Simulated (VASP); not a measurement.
# Which face does Cu expose?, part 3 of 5

How do surface energy, work function and relaxation of Cu depend on the face?

VASP 6.6.1; PBEsol; plane waves and PAW (Cu).

So far. Step 3 (The bulk reference, job self-consistent run, k-mesh …): The run ends at a pressure of 0.80 GPa. Step 4 (Surface relaxation, 7 atoms, face Cu(111)): The run ended after 4 ionic steps, 0.001 eV below its first step, once the forces on the free atoms met EDIFFG = -0.03.

## (5) Potential and states of the slab, 7 atoms, face Cu(111)

A static run writes the electrostatic potential without exchange and correlation (LVHAR), which is flat in the vacuum and gives the level to count from. The dipole correction cancels the field that unlike faces would set up across the vacuum.

INCAR

```
SYSTEM = Cu
PREC = Normal
ENCUT = 330
EDIFF = 1E-06
NELM = 120
ISMEAR = 1
SIGMA = 0.15
LREAL = .FALSE.
ALGO = Fast
GGA = PS
NBANDS = 47
LASPH = .TRUE.
LORBIT = 11
LWAVE = .FALSE.
LCHARG = .TRUE.
KPAR = 4
IDIPOL = 3
LDIPOL = .TRUE.
DIPOL = 0.5 0.5 0.5
LVHAR = .TRUE.
LVACPOTAV = .TRUE.
NEDOS = 1500
```

POSCAR

```
Cu
1.0
    2.5200273475      0.0000000000      0.0000000000
    1.2600136738      2.1824077012      0.0000000000
    0.0000000000      0.0000000000     27.3455622785
Cu
7
Direct
    0.0000000000      0.0000000000      0.2744983003
    0.3333333300      0.3333333300      0.3492065687
    0.6666666700      0.6666666700      0.4246499919
    0.0000000000      0.0000000000      0.5000000000
    0.3333333300      0.3333333300      0.5753500081
    0.6666666700      0.6666666700      0.6507934313
    0.0000000000      0.0000000000      0.7255016997
```

KPOINTS

```
Automatic mesh
0
Gamma
15 15 1
0 0 0
```

Potentials, in the order of the species: Cu (PBE family, release 64).

Started as:

```sh
mpirun -np 4 vasp_std
```

Log:

```text
[... set-up lines as in an earlier step ...]
 entering main loop
       N       E                     dE             d eps       ncg     rms          rms(c)
DAV:   1     0.620231252849E+03    0.62023E+03   -0.26233E+04  2570   0.177E+03
DAV:   2     0.341458759423E+02   -0.58609E+03   -0.56873E+03  2538   0.396E+02
DAV:   3    -0.341867233140E+02   -0.68333E+02   -0.63504E+02  2643   0.189E+02
DAV:   4    -0.363261384386E+02   -0.21394E+01   -0.21300E+01  2847   0.442E+01
DAV:   5    -0.363801498314E+02   -0.54011E-01   -0.53986E-01  2956   0.557E+00    0.219E+01
RMM:   6    -0.317308710812E+02    0.46493E+01   -0.78175E+01  2693   0.107E+02    0.116E+01
RMM:   7    -0.291563880272E+02    0.25745E+01   -0.16227E+01  2624   0.525E+01    0.212E+00
RMM:   8    -0.292694036468E+02   -0.11302E+00   -0.91452E-01  2803   0.690E+00    0.244E+00
RMM:   9    -0.291251166181E+02    0.14429E+00   -0.32825E-01  2765   0.578E+00    0.399E-01
RMM:  10    -0.291245710221E+02    0.54560E-03   -0.10769E-01  2890   0.243E+00    0.436E-01
RMM:  11    -0.291238346588E+02    0.73636E-03   -0.26170E-02  2842   0.139E+00    0.172E-01
RMM:  12    -0.291232454262E+02    0.58923E-03   -0.94978E-03  2943   0.737E-01    0.124E-01
RMM:  13    -0.291231433757E+02    0.10205E-03   -0.27858E-03  2858   0.450E-01    0.417E-02
RMM:  14    -0.291231549529E+02   -0.11577E-04   -0.11574E-03  3057   0.264E-01    0.441E-02
RMM:  15    -0.291231509819E+02    0.39710E-05   -0.32509E-04  2869   0.156E-01    0.148E-02
RMM:  16    -0.291232141236E+02   -0.63142E-04   -0.16476E-04  2896   0.976E-02    0.135E-02
RMM:  17    -0.291233207913E+02   -0.10667E-03   -0.75525E-05  2922   0.618E-02    0.546E-03
RMM:  18    -0.291233668571E+02   -0.46066E-04   -0.32625E-05  2937   0.353E-02    0.549E-03
RMM:  19    -0.291233867720E+02   -0.19915E-04   -0.11960E-05  2622   0.298E-02    0.339E-03
RMM:  20    -0.291234053984E+02   -0.18626E-04   -0.77256E-06  2580   0.270E-02    0.507E-03
RMM:  21    -0.291234136666E+02   -0.82682E-05   -0.51896E-06  2446   0.267E-02    0.283E-03
RMM:  22    -0.291234179685E+02   -0.43019E-05   -0.14775E-06  1646   0.129E-02    0.194E-03
RMM:  23    -0.291234196457E+02   -0.16772E-05   -0.64000E-07  1642   0.786E-03    0.151E-03
RMM:  24    -0.291234198019E+02   -0.15617E-06   -0.26253E-07  1546   0.528E-03
 -----------------------------------------------------------------------------
|                                                                             |
|           W    W    AA    RRRRR   N    N  II  N    N   GGGG   !!!           |
|           W    W   A  A   R    R  NN   N  II  NN   N  G    G  !!!           |
|           W    W  A    A  R    R  N N  N  II  N N  N  G       !!!           |
|           W WW W  AAAAAA  RRRRR   N  N N  II  N  N N  G  GGG   !            |
|           WW  WW  A    A  R   R   N   NN  II  N   NN  G    G                |
|           W    W  A    A  R    R  N    N  II  N    N   GGGG   !!!           |
|                                                                             |
|     Did not find any points to average over, which means that no vacuum     |
|     field-free region was found. Please increase the size of  your cell     |
|     in the dimension of the dipole correction to obtain accurate            |
|     workfunction values.                                                    |
|                                                                             |
 -----------------------------------------------------------------------------

   1 F= -.29123420E+02 E0= -.29124064E+02  d E =0.193143E-02
```

The job ended after 13 s (4 MPI ranks of Intel Xeon 6975P-C (Granite Rapids), shared host; peak memory 0.71 GiB).

OUTCAR, selected parts (step 5):

```text
   NELECT =      77.0000    total number of electrons

 dipolmoment           0.000000      0.000000     -0.000000 electrons x Angstroem

 E-fermi :   1.9514

 k-point     1 :       0.0000    0.0000    0.0000
  band No.  band energies     occupation
    ...
     39       0.2002      2.00000
     40       0.2239      2.00000
     41       0.2239      2.00000
     42       1.0504      2.00000
     43       1.3747      2.00000
     44       6.1622      0.00000
     45       6.6119      0.00000
     46       6.8755      0.00000
     47       8.0358      0.00000

  Total       -1.3362834     -1.3362834      0.2340768     -0.0000000      0.0000000     -0.0000000
  in kB      -14.2357767    -14.2357767      2.4936816     -0.0000000      0.0000000     -0.0000000
  external PRESSURE =      -8.6592906 kB  Pullay stress =       0.0000000 kB

 POSITION                                       TOTAL-FORCE (eV/Angst)
 -----------------------------------------------------------------------------------
      0.00000      0.00000      7.50631         0.000000      0.000000     -0.003060
      1.26001      0.72747      9.54925         0.000000      0.000000      0.009985
      2.52003      1.45494     11.61229         0.000000      0.000000     -0.032224
      0.00000      0.00000     13.67278         0.000000      0.000000      0.000000
      1.26001      0.72747     15.73327        -0.000000     -0.000000      0.032224
      2.52003      1.45494     17.79631        -0.000000      0.000000     -0.009985
      0.00000      0.00000     19.83925        -0.000000     -0.000000      0.003060
 -----------------------------------------------------------------------------------
    total drift:                                0.000000      0.000000      0.000000

  FREE ENERGIE OF THE ION-ELECTRON SYSTEM (eV)
  ---------------------------------------------------
  free  energy   TOTEN  =       -29.1234198019 eV

  energy  without entropy=      -29.1253512350  energy(sigma->0) =      -29.12406361

 vacuum level on the upper side and lower side of the slab         6.837         6.837

[... 7 parts as in an earlier step ...]

[... 10 further parts left out ...]
```

This step gave:

| Property | Result |
| --- | --- |
| electronic cycles | 24 |
| Fermi energy | 1.951 eV |
| dipole moment | 0, 0, 0 e·Å |
| vacuum levels | 6.876, 6.876 eV |
| work functions of the upper and lower face | 4.924, 4.924 eV |

The planar average of the electrostatic potential oscillates, so the rows of the table below give means over windows of 2.06 Å about each position, cut where the curve ends. Its maxima inside the range that stand out by 2 % of the span (Å: eV): 8.6: 0.0638, 10.6: 0.0987, 12.7: 0.076, 14.6: 0.076, 16.7: 0.0987, 18.8: 0.0638. Its minima: 7.5: -15.5, 9.5: -15.7, 11.6: -15.8, 13.7: -15.7, 15.7: -15.8, 17.8: -15.7, 19.9: -15.5.

Zero at the Fermi level. Table of planar average of the electrostatic potential by height; means over each step:

```
height (Å)  planar average of the electrostatic potential (eV)
      1.03                                                4.92
      3.09                                                4.92
      5.15                                                4.66
      7.21                                               -7.15
      9.27                                               -8.08
     11.33                                               -8.07
     13.39                                               -8.06
     15.45                                               -8.08
     17.51                                               -8.04
     19.57                                               -7.89
     21.63                                                3.75
     23.69                                                4.92
     25.75                                                4.92
```

Density of states in the PAW spheres, an atom over height of the layer and energy from the Fermi level.

Ten even steps from '0' (0.04 states/eV) to '9' (4.66 states/eV), each cell a mean:
```
0000000
0000000
0000000
0000000
0000000
5422245
9877789
7566657
8555558
7777777
3566653
3444443
2433342
1333331
0111110
0001000
0000000
0000000
0000000
0000000
0000000
0000000
```
Columns: height of the layer (Å) from 7.5 to 19.8; rows upwards: energy from the Fermi level (eV) from -7.9 to 0.5.

Valence density in the ca plane at fractional y = 0.000, with atoms of Cu within 0.2 Å of it. It is the smooth field of the valence electrons, not physical close to the nuclei.

Ten steps, logarithmic in the rise over the least value, from '0' (0 e/Å³) to '9' (15 e/Å³), each cell a mean:
```
22211112222379852222111122223798520000000000
22221122222257632222211222222576310000000000
23332223322223322233322233222233210000000000
23432234432122222234322344321222110000000000
23432223322222222234322234322222110000000000
22222122222245532222221222222455210000000000
22221112222378852222211122223788510000000000
22211111222489962222111112224899620000000000
```
Columns run along c (16.0 Å, from fractional 0.32 to 0.91 of the cell), rows up along a (2.5 Å). Atoms in or near the plane, at fractional coordinates: Cu at (0.50, 0.00), Cu at (0.73, 0.00).

The map of layer states is cut here 0.5 eV above the Fermi level, so it leaves out the states above that.

The vacuum level lies 4.92 eV above the Fermi level at the upper face; both faces agree, as the slab has next to no dipole.

The program found no field-free point at its default tolerance, and its printed vacuum level lies off the flat part of the planar average, by -0.04 eV at the upper face; the levels here are read from the flat part.

On this mesh the fine structure of the density of states is sampling noise, and high empty states may be cut by the number of bands.

## (6) Relaxing the slab, 7 atoms, face Cu(100)

INCAR

```
SYSTEM = Cu
PREC = Normal
ENCUT = 330
EDIFF = 1E-05
NELM = 120
ISMEAR = 1
SIGMA = 0.15
LREAL = .FALSE.
ALGO = Fast
GGA = PS
NBANDS = 47
LASPH = .TRUE.
LORBIT = 11
LWAVE = .FALSE.
LCHARG = .FALSE.
KPAR = 4
IBRION = 2
NSW = 40
ISIF = 2
EDIFFG = -0.03
POTIM = 0.4
MAXMIX = 40
```

POSCAR

```
Cu
1.0
    2.5200273475      0.0000000000      0.0000000000
    0.0000000000      2.5200273475      0.0000000000
    0.0000000000      0.0000000000     25.6915705572
Cu
7
Direct
    0.0000000000      0.0000000000      0.2919245400
    0.5000000000      0.5000000000      0.3612830300
    0.0000000000      0.0000000000      0.4306415100
    0.5000000000      0.5000000000      0.5000000000
    0.0000000000      0.0000000000      0.5693584900
    0.5000000000      0.5000000000      0.6387169700
    0.0000000000      0.0000000000      0.7080754600
```

KPOINTS

```
Automatic mesh
0
Gamma
12 12 1
0 0 0
```

Started as:

```sh
mpirun -np 4 vasp_std
```

Log:

```text
[... set-up lines as in an earlier step ...]
 entering main loop
       N       E                     dE             d eps       ncg     rms          rms(c)
DAV:   1     0.620478602048E+03    0.62048E+03   -0.26313E+04  2632   0.171E+03
DAV:   2     0.317713687851E+02   -0.58871E+03   -0.57098E+03  2632   0.391E+02
DAV:   3    -0.337355282120E+02   -0.65507E+02   -0.61294E+02  2793   0.184E+02
DAV:   4    -0.357850914379E+02   -0.20496E+01   -0.20396E+01  2989   0.430E+01
DAV:   5    -0.358372259771E+02   -0.52135E-01   -0.52125E-01  3074   0.541E+00    0.214E+01
RMM:   6    -0.313962384277E+02    0.44410E+01   -0.75768E+01  2641   0.105E+02    0.113E+01
RMM:   7    -0.288046679467E+02    0.25916E+01   -0.15547E+01  2642   0.510E+01    0.229E+00
RMM:   8    -0.288549102450E+02   -0.50242E-01   -0.95680E-01  2676   0.725E+00    0.204E+00
RMM:   9    -0.287688103783E+02    0.86100E-01   -0.35844E-01  2664   0.587E+00    0.360E-01
RMM:  10    -0.287699619770E+02   -0.11516E-02   -0.11444E-01  2837   0.242E+00    0.334E-01
RMM:  11    -0.287695437925E+02    0.41818E-03   -0.23016E-02  2720   0.116E+00    0.232E-01
RMM:  12    -0.287686921097E+02    0.85168E-03   -0.95037E-03  2670   0.982E-01    0.102E-01
RMM:  13    -0.287684433697E+02    0.24874E-03   -0.38220E-03  2950   0.425E-01    0.481E-02
RMM:  14    -0.287684304594E+02    0.12910E-04   -0.93174E-04  2756   0.235E-01    0.603E-02
RMM:  15    -0.287683708229E+02    0.59636E-04   -0.34079E-04  2641   0.171E-01    0.159E-02
RMM:  16    -0.287684061196E+02   -0.35297E-04   -0.18380E-04  2690   0.911E-02    0.157E-02
RMM:  17    -0.287684849262E+02   -0.78807E-04   -0.98178E-05  2283   0.670E-02    0.168E-02
RMM:  18    -0.287685036667E+02   -0.18740E-04   -0.32604E-05  1790   0.553E-02    0.529E-03
RMM:  19    -0.287685585246E+02   -0.54858E-04   -0.21255E-05  1639   0.321E-02    0.556E-03
RMM:  20    -0.287685683463E+02   -0.98217E-05   -0.63088E-06  1518   0.228E-02
   1 F= -.28768568E+02 E0= -.28769143E+02  d E =-.287686E+02
 curvature:   0.00 expect dE= 0.000E+00 dE for cont linesearch  0.000E+00
 trial: gam= 0.00000 g(F)=  0.722E-02 g(S)=  0.000E+00 ort = 0.000E+00 (trialstep = 0.100E+01)
 search vector abs. value=  0.722E-02
 bond charge predicted
       N       E                     dE             d eps       ncg     rms          rms(c)
DAV:   1    -0.287718706228E+02   -0.33121E-02   -0.16030E+00  2905   0.609E+00    0.961E-02
RMM:   2    -0.287736622025E+02   -0.17916E-02   -0.19405E-02  2665   0.142E+00    0.623E-02
RMM:   3    -0.287745542946E+02   -0.89209E-03   -0.93193E-03  3376   0.682E-01    0.846E-02
RMM:   4    -0.287745599834E+02   -0.56887E-05   -0.74191E-04  3173   0.182E-01    0.754E-02
RMM:   5    -0.287746066476E+02   -0.46664E-04   -0.14364E-04  2270   0.674E-02    0.869E-02
RMM:   6    -0.287744238225E+02    0.18283E-03   -0.11083E-03  3724   0.214E-01    0.308E-02
RMM:   7    -0.287744010398E+02    0.22783E-04   -0.81464E-05  2489   0.792E-02    0.109E-02
RMM:   8    -0.287744002670E+02    0.77284E-06   -0.74293E-05  2425   0.381E-02
   2 F= -.28774400E+02 E0= -.28774972E+02  d E =-.583192E-02
[...]
3 F= -.28777387E+02 E0= -.28777903E+02  d E =-.881833E-02
[...]
4 F= -.28777499E+02 E0= -.28778037E+02  d E =-.893035E-02
[...]
5 F= -.28777509E+02 E0= -.28778043E+02  d E =-.894060E-02
[...]
6 F= -.28777507E+02 E0= -.28778043E+02  d E =-.893841E-02
[...]
7 F= -.28778142E+02 E0= -.28778676E+02  d E =-.634768E-03
 trial-energy change:   -0.000635  1 .order   -0.000627   -0.000785   -0.000468
 step:   3.1625(harm=  3.1625)  dis= 0.00893  next Energy=   -28.778480 (dE=-0.973E-03)
 bond charge predicted
       N       E                     dE             d eps       ncg     rms          rms(c)
DAV:   1    -0.287777247150E+02    0.41399E-03   -0.50190E-01  2751   0.343E+00    0.551E-02
RMM:   2    -0.287783169376E+02   -0.59222E-03   -0.55480E-03  2652   0.801E-01    0.854E-02
RMM:   3    -0.287785199735E+02   -0.20304E-03   -0.24351E-03  3051   0.350E-01    0.862E-02
RMM:   4    -0.287785126539E+02    0.73196E-05   -0.33058E-04  2850   0.159E-01    0.467E-02
RMM:   5    -0.287785092638E+02    0.33901E-05   -0.10751E-04  2114   0.641E-02    0.428E-02
RMM:   6    -0.287785061638E+02    0.31000E-05   -0.19955E-05  1599   0.472E-02
   8 F= -.28778506E+02 E0= -.28779014E+02  d E =-.999411E-03
 curvature:  -1.65 expect dE=-0.414E-04 dE for cont linesearch -0.948E-05
 trial: gam= 0.00000 g(F)=  0.251E-04 g(S)=  0.000E+00 ort =-0.607E-04 (trialstep = 0.165E+01)
 search vector abs. value=  0.251E-04
 reached required accuracy - stopping structural energy minimisation
```

The job ended after 38 s (4 MPI ranks; peak memory 0.77 GiB).

OUTCAR, selected parts (step 6):

```text
   k-points           NKPTS =     28   k-points in BZ     NKDIM =     28   number of bands    NBANDS=     47

   ENCUT  =  330.0 eV  24.25 Ry    4.92 a.u.   3.73  3.73 38.05*2*pi/ulx,y,z

   NELECT =      77.0000    total number of electrons

 E-fermi :   1.5709

 k-point     1 :       0.0000    0.0000    0.0000
  band No.  band energies     occupation
    ...
     37      -0.0030      2.00000
     38      -0.0014      2.00000
     39       0.0126      2.00000
     40       0.0126      2.00000
     41       0.3358      2.00000
     42       1.8637     -0.01860
     43       2.7348     -0.00000
     44       5.8843      0.00000
     45       6.3034      0.00000
     46       7.1754      0.00000
    ...

  Total       -1.2183314     -1.2183314     -0.0145992      0.0000000     -0.0000000      0.0000000
  in kB      -11.9639569    -11.9639569     -0.1433635      0.0000000     -0.0000000      0.0000000
  external PRESSURE =      -8.0237591 kB  Pullay stress =       0.0000000 kB

 POSITION                                       TOTAL-FORCE (eV/Angst)
 -----------------------------------------------------------------------------------
      0.00000      0.00000      7.52440        -0.000000     -0.000000      0.005209
      1.26001      1.26001      9.26099         0.000000      0.000000      0.008085
      0.00000      0.00000     11.05657         0.000000      0.000000      0.015256
      1.26001      1.26001     12.84579         0.000000     -0.000000     -0.000000
      0.00000      0.00000     14.63500        -0.000000     -0.000000     -0.015256
      1.26001      1.26001     16.43058         0.000000      0.000000     -0.008085
      2.52003      0.00000     18.16717         0.000000      0.000000     -0.005209
 -----------------------------------------------------------------------------------
    total drift:                                0.000000      0.000000     -0.000000

  FREE ENERGIE OF THE ION-ELECTRON SYSTEM (eV)
  ---------------------------------------------------
  free  energy   TOTEN  =       -28.7785061638 eV

  energy  without entropy=      -28.7800302709  energy(sigma->0) =      -28.77901420

[... 1 part as in an earlier step ...]

[... 15 further parts left out ...]
```

CONTCAR:

```
Cu
   1.00000000000000
     2.5200273475000001    0.0000000000000000    0.0000000000000000
     0.0000000000000000    2.5200273475000001    0.0000000000000000
     0.0000000000000000    0.0000000000000000   25.6915705571999986
  Cu
     7
Direct
     0.0000000000000000    0.0000000000000000    0.2928743297834355
     0.5000000000000000    0.5000000000000000    0.3604681888016523
     0.0000000000000000    0.0000000000000000    0.4303579375654524
     0.5000000000000000    0.5000000000000000    0.5000000000000000
     0.0000000000000000    0.0000000000000000    0.5696420624345474
     0.5000000000000000    0.5000000000000000    0.6395318111983478
     1.0000000000000000    0.0000000000000000    0.7071256702165646
```

The run keeps the 16 symmetry operations of its start, so it cannot find a distortion of lower symmetry.

Step by step:

```
step  energy less that of the first step (eV)  largest force (eV/Å)
   1                                   0.0000                0.2358
   2                                  -0.0058                0.1419
   3                                  -0.0088                0.0886
   4                                  -0.0089                0.0715
   5                                  -0.0089                0.0770
   6                                  -0.0089                0.0739
   7                                  -0.0096                0.0405
   8                                  -0.0099                0.0153
```

The atoms that moved most (Å):

```
atom     dx     dy      dz  length
 Cu1  0.000  0.000   0.024   0.024
 Cu7  0.000  0.000  -0.024   0.024
 Cu6  0.000  0.000   0.021   0.021
 Cu2  0.000  0.000  -0.021   0.021
 Cu3  0.000  0.000  -0.007   0.007
 Cu5  0.000  0.000   0.007   0.007
```

The relaxed structure:

```xyz
7
Lattice="2.5200 0.0000 0.0000 0.0000 2.5200 0.0000 0.0000 0.0000 25.6916" Properties=species:S:1:pos:R:3
Cu    0.0000    0.0000    7.5244
Cu    1.2600    1.2600    9.2610
Cu    0.0000    0.0000   11.0566
Cu    1.2600    1.2600   12.8458
Cu    0.0000    0.0000   14.6350
Cu    1.2600    1.2600   16.4306
Cu    0.0000    0.0000   18.1672
```

This step gave:

```
electronic cycles       : 60
free energy (TOTEN)     : -28.78 eV
energy at zero smearing : -28.78 eV
Fermi energy            : 1.571 eV
```

The run ended after 8 ionic steps, 0.010 eV below its first step, once the forces on the free atoms met EDIFFG = -0.03.

(Continued in part 4 of 5.)

[Lines on the potential files, build, host, timing and source positions are cut from VASP's logs without a mark.]

[Logs are printed without paths, hosts, clocks, repeated set-up lines and the standing remarks that a program may print on its own settings, such as how far it seeks lower states.]

[Hosts, paths, dates, database ids (printed as entryN), source tags and the programs' standing remarks are cut or masked in the printed files.]

[Runs that stopped without an error message from VASP are left out.]

[In band tables of VASP the shares of atoms and orbitals are scaled to a sum of 1 inside the atoms' spheres.]
